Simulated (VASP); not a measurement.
VASP ran on this input.

File POSCAR:
```
Mg2Sn
1
    0.0000000000     6.3871860000     6.3871860000
    6.3871860000     0.0000000000     6.3871860000
    6.3871860000     6.3871860000     0.0000000000
Mg Sn
2 1
Direct
  0.2500000000   0.2500000000   0.2500000000
  0.7500000000   0.7500000000   0.7500000000
  0.0000000000   0.0000000000   0.0000000000
```

### INCAR
```
SYSTEM = Mg2Sn
PREC = Accurate
ENCUT = 400
EDIFF = 1E-6
NELM = 100
ALGO = Normal
LREAL = .FALSE.
LASPH = .TRUE.
ISMEAR = 0
SIGMA = 0.05
GGA = PE
LMAXMIX = 4
LWAVE = .FALSE.
LCHARG = .FALSE.
ISIF = 2
```

File KPOINTS:
```
Automatic mesh
0
Gamma
3 3 3
0 0 0
```

POTCAR, in this order: Mg Sn_d (PBE.64 set). Program: vasp_std.

The resulting files:

standard output:
```
 POSCAR found type information on POSCAR MgSn
 POSCAR found :  2 types and       3 ions
 Reading from existing POTCAR
 Reading from existing POTCAR
 LDA part: xc-table for (Slater+PW92), standard interpolation
 POSCAR, INCAR and KPOINTS ok, starting setup
 WAVECAR not read
 entering main loop
       N       E                     dE             d eps       ncg     rms          rms(c)
DAV:   1     0.489605478423E+02    0.48961E+02   -0.60643E+03   136   0.742E+02
DAV:   2     0.298824996122E+01   -0.45972E+02   -0.45633E+02   109   0.178E+02
DAV:   3    -0.382004075679E+00   -0.33703E+01   -0.33331E+01   134   0.505E+01
DAV:   4    -0.487705097908E+00   -0.10570E+00   -0.10341E+00   125   0.995E+00
DAV:   5    -0.490617589607E+00   -0.29125E-02   -0.28976E-02   158   0.146E+00    0.341E-01
DAV:   6    -0.478819162324E+00    0.11798E-01   -0.97695E-03   124   0.331E-01    0.193E-01
DAV:   7    -0.476309314455E+00    0.25098E-02   -0.10847E-02   114   0.448E-01    0.801E-02
DAV:   8    -0.477507914962E+00   -0.11986E-02   -0.33267E-03   114   0.282E-01    0.293E-02
DAV:   9    -0.477832047092E+00   -0.32413E-03   -0.28045E-04   104   0.116E-01    0.122E-02
DAV:  10    -0.477873843977E+00   -0.41797E-04   -0.50304E-05   124   0.495E-02    0.491E-03
DAV:  11    -0.477882442423E+00   -0.85984E-05   -0.15775E-05   104   0.242E-02    0.114E-03
DAV:  12    -0.477882062171E+00    0.38025E-06   -0.49475E-07    97   0.532E-03
   1 F= -.47788206E+00 E0= -.45755875E+00  d E =-.406466E-01
```

**OUTCAR**
```
------------------------ aborting loop because EDIFF is reached ----------------------------------------
  FORCE on cell =-STRESS in cart. coord.  units (eV):
  Direction    XX          YY          ZZ          XY          YZ          ZX
  --------------------------------------------------------------------------------------
  Total       -1.2081482     -1.2081482     -1.2081482     -0.0000000     -0.0000000      0.0000000
  in kB       -3.7142583     -3.7142583     -3.7142583     -0.0000000     -0.0000000      0.0000000
  external PRESSURE =      -3.7142583 kB  Pullay stress =       0.0000000 kB
  volume of cell :      521.15
      direct lattice vectors                 reciprocal lattice vectors
     0.000000000  6.387186000  6.387186000    -0.078281735  0.078281735  0.078281735
     6.387186000  0.000000000  6.387186000     0.078281735 -0.078281735  0.078281735
     6.387186000  6.387186000  0.000000000     0.078281735  0.078281735 -0.078281735
  FREE ENERGIE OF THE ION-ELECTRON SYSTEM (eV)
  ---------------------------------------------------
  free  energy   TOTEN  =        -0.4778820622 eV

  energy  without entropy=       -0.4372354457  energy(sigma->0) =       -0.45755875
```
(Selected blocks of OUTCAR.)

### Question
The run ends quietly. Is anything wrong with it?

### Answer
The cause: the lattice was typed in bohr, and VASP reads ångström. The run ends without an error. Against the sound run, the energy per atom (σ→0) rises by 2.300 eV/atom; the pressure falls by 1.37 GPa; the volume goes up by 570 %. To mend it, correct POSCAR, correct KPOINTS.
**POSCAR**
```
Mg2Sn
1
    0.0000000000     3.3800000000     3.3800000000
    3.3800000000     0.0000000000     3.3800000000
    3.3800000000     3.3800000000     0.0000000000
Mg Sn
2 1
Direct
  0.2500000000   0.2500000000   0.2500000000
  0.7500000000   0.7500000000   0.7500000000
  0.0000000000   0.0000000000   0.0000000000
```
KPOINTS:
```
Automatic mesh
0
Gamma
5 5 5
0 0 0
```
The mended run (PBE GGA, plane waves, VASP's PBE PAW potentials (set 64)) converges, and its OSZICAR ends with
```
   1 F= -.73568912E+01 E0= -.73560743E+01  d E =-.163395E-02
```

The compound is Mg2Sn in the antifluorite structure. The cell was not relaxed at this level.
